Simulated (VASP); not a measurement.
Level of theory: revPBE GGA, VASP's PBE PAW potentials (set 64) (plane waves; VASP).

Input for VASP

INCAR:
```
SYSTEM  =  Bi atom
PREC  =  Normal; ENCUT  =  520; LREAL  =  .False.
LASPH  =  .True.; ISYM  =  0
EDIFF  =  1E-6; NELM  =  200; ALGO  =  All
LMAXMIX  =  4
ISMEAR  =  0; SIGMA  =  0.01
GGA  =  RE
ISPIN  =  2; MAGMOM  =  3; NUPDOWN  =  3
LWAVE  =  .False.; LCHARG  =  .False.; LORBIT  =  10
```

### KPOINTS
```
Automatic mesh
0
Gamma
1 1 1
0 0 0
```

POSCAR:
```
Bi atom
1
   12.0000000000     0.0000000000     0.0000000000
    0.0000000000    12.5000000000     0.0000000000
    0.0000000000     0.0000000000    13.0000000000
Bi
1
Direct
  0.0000000000   0.0000000000   0.0000000000
```

POTCAR, in this order: Bi_d (PBE.64 set). Program: vasp_gam. Read from the step before: WAVECAR.

Output of the run:

File OSZICAR:
```
       N       E                     dE             d eps       ncg     rms           ort
SDA:   1    -0.144851655275E+01   -0.14485E+01    0.00000E+00    13   0.460E-02   0.000E+00
CGA:   2    -0.144931190633E+01   -0.79535E-03   -0.79350E-03    13   0.178E-02  -0.702E-04
CGA:   3    -0.144963298561E+01   -0.32108E-03   -0.32141E-03    13   0.300E-03   0.235E-04
CGA:   4    -0.144970438337E+01   -0.71398E-04   -0.71307E-04    13   0.840E-04   0.248E-05
CGA:   5    -0.144972904332E+01   -0.24660E-04   -0.25396E-04    13   0.394E-04  -0.735E-05
CGA:   6    -0.144973798003E+01   -0.89367E-05   -0.88869E-05    13   0.125E-04   0.131E-05
SDA:   7    -0.144974211375E+01   -0.41337E-05   -0.46696E-05    13   0.887E-05  -0.360E-05
CGA:   8    -0.144974382826E+01   -0.17145E-05   -0.17221E-05    13   0.147E-05   0.214E-06
SDA:   9    -0.144974473391E+01   -0.90565E-06   -0.90838E-06    13   0.125E-05  -0.451E-06
   1 F= -.14497447E+01 E0= -.14497447E+01  d E =-.218290E-27  mag=     3.0000
```

File OUTCAR:
```
------------------------ aborting loop because EDIFF is reached ----------------------------------------
  FORCE on cell =-STRESS in cart. coord.  units (eV):
  Direction    XX          YY          ZZ          XY          YZ          ZX
  --------------------------------------------------------------------------------------
  Total       -0.0109161     -0.0163504     -0.0147197      0.0000000     -0.0000000      0.0000000
  in kB       -0.0089690     -0.0134340     -0.0120941      0.0000000     -0.0000000      0.0000000
  external PRESSURE =      -0.0114990 kB  Pullay stress =       0.0000000 kB
  volume of cell :     1950.00
      direct lattice vectors                 reciprocal lattice vectors
    12.000000000  0.000000000  0.000000000     0.083333333  0.000000000  0.000000000
     0.000000000 12.500000000  0.000000000     0.000000000  0.080000000  0.000000000
     0.000000000  0.000000000 13.000000000     0.000000000  0.000000000  0.076923077
 POSITION                                       TOTAL-FORCE (eV/Angst)
 -----------------------------------------------------------------------------------
      0.00000      0.00000      0.00000         0.000000     -0.000000     -0.000000
 -----------------------------------------------------------------------------------
    total drift:                                0.000000     -0.000000     -0.000000
  FREE ENERGIE OF THE ION-ELECTRON SYSTEM (eV)
  ---------------------------------------------------
  free  energy   TOTEN  =        -1.4497447339 eV

  energy  without entropy=       -1.4497447339  energy(sigma->0) =       -1.44974473

 total charge

# of ion       s       p       d       tot
------------------------------------------
    1        1.537   1.290   9.880  12.707

 magnetization (x)

# of ion       s       p       d       tot
------------------------------------------
    1        0.001   1.290  -0.003   1.288
```
(Selected blocks of OUTCAR.)

The atom is in its high-spin ground configuration, with three 6p electrons of one spin. Spin–orbit coupling is left out.

The cell is a free atom in a box.
